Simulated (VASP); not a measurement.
OSZICAR of a VASP run on ZrO₂:

### OSZICAR
```
...
DAV:  21    -0.174888412329E+03   -0.45345E-04   -0.31666E-06  1500   0.618E-03    0.264E-03
DAV:  22    -0.174888458110E+03   -0.45781E-04   -0.61371E-06  1576   0.603E-03    0.209E-03
DAV:  23    -0.174888469540E+03   -0.11431E-04   -0.12241E-06  1514   0.391E-03    0.102E-03
DAV:  24    -0.174888473401E+03   -0.38605E-05   -0.81938E-07  1448   0.253E-03
   1 F= -.17488847E+03 E0= -.17488847E+03  d E =-.174888E+03
       N       E                     dE             d eps       ncg     rms          rms(c)
DAV:   1    -0.174017162048E+03    0.87131E+00   -0.47492E+02  2064   0.939E+01    0.114E+01
DAV:   2    -0.176019515960E+03   -0.20024E+01   -0.22905E+01  2472   0.171E+01    0.563E+00
DAV:   3    -0.175968130931E+03    0.51385E-01   -0.85635E-01  2904   0.472E+00    0.303E+00
DAV:   4    -0.175973417792E+03   -0.52869E-02   -0.19458E-01  2728   0.171E+00    0.811E-01
DAV:   5    -0.175969361679E+03    0.40561E-02   -0.41661E-02  2696   0.913E-01    0.339E-01
DAV:   6    -0.175969149683E+03    0.21200E-03   -0.69758E-03  2576   0.381E-01    0.145E-01
DAV:   7    -0.175969919616E+03   -0.76993E-03   -0.19804E-03  2652   0.169E-01    0.680E-02
DAV:   8    -0.175970256789E+03   -0.33717E-03   -0.44222E-04  2784   0.850E-02    0.400E-02
DAV:   9    -0.175970902894E+03   -0.64611E-03   -0.36353E-04  2124   0.538E-02    0.294E-02
DAV:  10    -0.175971535915E+03   -0.63302E-03   -0.36263E-04  2110   0.584E-02    0.163E-02
DAV:  11    -0.175971961219E+03   -0.42530E-03   -0.17408E-04  2078   0.302E-02    0.116E-02
DAV:  12    -0.175972133295E+03   -0.17208E-03   -0.71406E-05  2128   0.276E-02    0.925E-03
DAV:  13    -0.175972167296E+03   -0.34001E-04   -0.10600E-05  1636   0.127E-02    0.426E-03
DAV:  14    -0.175972179738E+03   -0.12442E-04   -0.82601E-06  1494   0.889E-03    0.258E-03
DAV:  15    -0.175972183110E+03   -0.33717E-05   -0.28286E-06  1468   0.551E-03
   2 F= -.17597218E+03 E0= -.17597218E+03  d E =-.108371E+01
       N       E                     dE             d eps       ncg     rms          rms(c)
DAV:   1    -0.175985971421E+03   -0.13792E-01   -0.75425E+00  2064   0.123E+01    0.144E+00
DAV:   2    -0.175998429095E+03   -0.12458E-01   -0.18805E-01  2458   0.185E+00    0.108E+00
DAV:   3    -0.175997836105E+03    0.59299E-03   -0.13136E-02  2744   0.556E-01    0.282E-01
DAV:   4    -0.175997530190E+03    0.30591E-03   -0.26704E-03  2770   0.238E-01    0.619E-02
DAV:   5    -0.175997532827E+03   -0.26371E-05   -0.61669E-04  2528   0.102E-01    0.354E-02
DAV:   6    -0.175997534605E+03   -0.17783E-05   -0.10792E-04  2392   0.455E-02    0.166E-02
DAV:   7    -0.175997551737E+03   -0.17131E-04   -0.21495E-05  1558   0.188E-02    0.952E-03
DAV:   8    -0.175997569389E+03   -0.17652E-04   -0.14715E-05  1516   0.170E-02    0.432E-03
DAV:   9    -0.175997590144E+03   -0.20755E-04   -0.45226E-06  1398   0.748E-03    0.394E-03
DAV:  10    -0.175997628603E+03   -0.38459E-04   -0.89245E-06  1594   0.852E-03    0.271E-03
DAV:  11    -0.175997639568E+03   -0.10964E-04   -0.23838E-06  1430   0.606E-03    0.223E-03
DAV:  12    -0.175997648337E+03   -0.87697E-05   -0.90457E-07  1398   0.359E-03
   3 F= -.17599765E+03 E0= -.17599765E+03  d E =-.110917E+01
       N       E                     dE             d eps       ncg     rms          rms(c)
DAV:   1    -0.175977836276E+03    0.19803E-01   -0.16982E+02  2064   0.573E+01    0.284E+00
DAV:   2    -0.176378796213E+03   -0.40096E+00   -0.54723E+00  2414   0.973E+00    0.149E+00
DAV:   3    -0.176378214380E+03    0.58183E-03   -0.21432E-01  3152   0.175E+00    0.963E-01
DAV:   4    -0.176371100402E+03    0.71140E-02   -0.38460E-02  2576   0.961E-01    0.345E-01
DAV:   5    -0.176370955091E+03    0.14531E-03   -0.12066E-02  3064   0.495E-01    0.171E-01
DAV:   6    -0.176371046496E+03   -0.91405E-04   -0.20327E-03  2644   0.168E-01    0.105E-01
DAV:   7    -0.176371058335E+03   -0.11839E-04   -0.45723E-04  2788   0.104E-01    0.362E-02
DAV:   8    -0.176371064181E+03   -0.58456E-05   -0.80468E-05  2336   0.382E-02
   4 F= -.17637106E+03 E0= -.17637106E+03  d E =-.373416E+00
       N       E                     dE             d eps       ncg     rms          rms(c)
DAV:   1    -0.176371398311E+03   -0.33998E-03   -0.41935E+00  2064   0.899E+00    0.484E-01
DAV:   2    -0.176377532738E+03   -0.61344E-02   -0.96690E-02  2446   0.142E+00    0.335E-01
DAV:   3    -0.176377430032E+03    0.10271E-03   -0.45292E-03  2994   0.257E-01    0.193E-01
DAV:   4    -0.176377287942E+03    0.14209E-03   -0.10057E-03  2602   0.151E-01    0.491E-02
DAV:   5    -0.176377287195E+03    0.74643E-06   -0.33678E-04  2984   0.749E-02    0.261E-02
DAV:   6    -0.176377290064E+03   -0.28683E-05   -0.37476E-05  2046   0.237E-02
   5 F= -.17637729E+03 E0= -.17637729E+03  d E =-.379642E+00
       N       E                     dE             d eps       ncg     rms          rms(c)
DAV:   1    -0.176265130197E+03    0.11216E+00   -0.91795E+01  2064   0.410E+01    0.233E+00
DAV:   2    -0.176480487024E+03   -0.21536E+00   -0.26691E+00  2300   0.671E+00    0.142E+00
DAV:   3    -0.176480639755E+03   -0.15273E-03   -0.11161E-01  3136   0.140E+00    0.856E-01
DAV:   4    -0.176478621037E+03    0.20187E-02   -0.18446E-02  2600   0.662E-01    0.217E-01
DAV:   5    -0.176478566721E+03    0.54317E-04   -0.59142E-03  2872   0.342E-01    0.115E-01
DAV:   6    -0.176478593459E+03   -0.26738E-04   -0.84958E-04  2610   0.118E-01    0.691E-02
DAV:   7    -0.176478662454E+03   -0.68995E-04   -0.33504E-04  2346   0.771E-02    0.259E-02
DAV:   8    -0.176478699514E+03   -0.37060E-04   -0.36186E-05  2046   0.256E-02    0.129E-02
DAV:   9    -0.176478753134E+03   -0.53620E-04   -0.14810E-05  1604   0.204E-02    0.649E-03
DAV:  10    -0.176478807477E+03   -0.54343E-04   -0.92314E-06  1606   0.111E-02    0.253E-03
DAV:  11    -0.176478827436E+03   -0.19959E-04   -0.23430E-06  1494   0.489E-03    0.169E-03
DAV:  12    -0.176478866028E+03   -0.38592E-04   -0.76192E-06  1560   0.554E-03    0.177E-03
DAV:  13    -0.176478875389E+03   -0.93611E-05   -0.11879E-06  1494   0.337E-03
   6 F= -.17647888E+03 E0= -.17647888E+03  d E =-.101585E+00
       N       E                     dE             d eps       ncg     rms          rms(c)
DAV:   1    -0.176479145002E+03   -0.27897E-03   -0.28148E+00  2064   0.729E+00    0.411E-01
DAV:   2    -0.176484124850E+03   -0.49798E-02   -0.65738E-02  2370   0.114E+00    0.287E-01
DAV:   3    -0.176484052032E+03    0.72818E-04   -0.26471E-03  3056   0.230E-01    0.167E-01
DAV:   4    -0.176483992790E+03    0.59242E-04   -0.58014E-04  2698   0.130E-01    0.342E-02
DAV:   5    -0.176483991942E+03    0.84786E-06   -0.23506E-04  2640   0.659E-02    0.165E-02
DAV:   6    -0.176483992168E+03   -0.22620E-06   -0.20540E-05  1684   0.208E-02
   7 F= -.17648399E+03 E0= -.17648399E+03  d E =-.106702E+00
       N       E                     dE             d eps       ncg     rms          rms(c)
DAV:   1    -0.176487336062E+03   -0.33441E-02   -0.36151E+00  2064   0.869E+00    0.671E-01
DAV:   2    -0.176493751439E+03   -0.64154E-02   -0.79554E-02  2378   0.121E+00    0.454E-01
DAV:   3    -0.176493351685E+03    0.39975E-03   -0.42968E-03  2944   0.307E-01    0.196E-01
DAV:   4    -0.176493343240E+03    0.84448E-05   -0.84834E-04  2514   0.134E-01    0.526E-02
DAV:   5    -0.176493323436E+03    0.19804E-04   -0.34434E-04  2394   0.791E-02    0.216E-02
DAV:   6    -0.176493323850E+03   -0.41389E-06   -0.47858E-05  2006   0.328E-02
   8 F= -.17649332E+03 E0= -.17649332E+03  d E =-.933168E-02
       N       E                     dE             d eps       ncg     rms          rms(c)
DAV:   1    -0.176493314981E+03    0.84547E-05   -0.13963E-01  2076   0.171E+00    0.132E-01
DAV:   2    -0.176493565283E+03   -0.25030E-03   -0.31412E-03  2384   0.240E-01    0.888E-02
DAV:   3    -0.176493552947E+03    0.12336E-04   -0.16152E-04  2592   0.603E-02    0.395E-02
DAV:   4    -0.176493557061E+03   -0.41141E-05   -0.35126E-05  1984   0.281E-02
   9 F= -.17649356E+03 E0= -.17649356E+03  d E =-.956489E-02
       N       E                     dE             d eps       ncg     rms          rms(c)
DAV:   1    -0.176493419102E+03    0.13384E-03   -0.91271E-01  2064   0.369E+00    0.350E-01
DAV:   2    -0.176494249630E+03   -0.83053E-03   -0.13822E-02  2434   0.481E-01    0.230E-01
DAV:   3    -0.176494062129E+03    0.18750E-03   -0.12440E-03  2920   0.170E-01    0.879E-02
DAV:   4    -0.176494072362E+03   -0.10233E-04   -0.28148E-04  2598   0.705E-02    0.214E-02
DAV:   5    -0.176494069449E+03    0.29126E-05   -0.27167E-05  1850   0.238E-02
  10 F= -.17649407E+03 E0= -.17649407E+03  d E =-.512388E-03
       N       E                     dE             d eps       ncg     rms          rms(c)
DAV:   1    -0.176494331263E+03   -0.25890E-03   -0.14093E-01  2072   0.145E+00    0.137E-01
DAV:   2    -0.176494458204E+03   -0.12694E-03   -0.20831E-03  2434   0.188E-01    0.917E-02
DAV:   3    -0.176494434259E+03    0.23945E-04   -0.18984E-04  2352   0.672E-02    0.338E-02
DAV:   4    -0.176494438104E+03   -0.38448E-05   -0.44919E-05  2108   0.296E-02
  11 F= -.17649444E+03 E0= -.17649444E+03  d E =-.881043E-03
       N       E                     dE             d eps       ncg     rms          rms(c)
DAV:   1    -0.176494585596E+03   -0.15134E-03   -0.18080E-01  2064   0.188E+00    0.750E-02
DAV:   2    -0.176494819092E+03   -0.23350E-03   -0.39312E-03  2410   0.286E-01    0.533E-02
DAV:   3    -0.176494812517E+03    0.65744E-05   -0.25085E-04  2944   0.610E-02    0.362E-02
DAV:   4    -0.176494804326E+03    0.81913E-05   -0.89923E-05  2128   0.367E-02
  12 F= -.17649480E+03 E0= -.17649480E+03  d E =-.366222E-03
```

**Question.** Which electronic solver shows in the log?

**Answer.** It is blocked Davidson (ALGO = Normal, or the opening steps of other solvers). The INCAR had ALGO = Normal.

**Question.** Can the final energy be trusted as converged?

**Answer.** The run converged. It stopped with EDIFF = 1E-5, NELM = 100, NSW = 50 and EDIFFG = -0.03 after 12 ionic steps (PBEsol GGA, plane waves, VASP's PBE PAW potentials (set 64)).

The cell is a thin slab with vacuum, built from ZrO2 (fluorite, the high-temperature cubic form, which is unstable at 0 K; the monoclinic form is the stable one): (110) face.
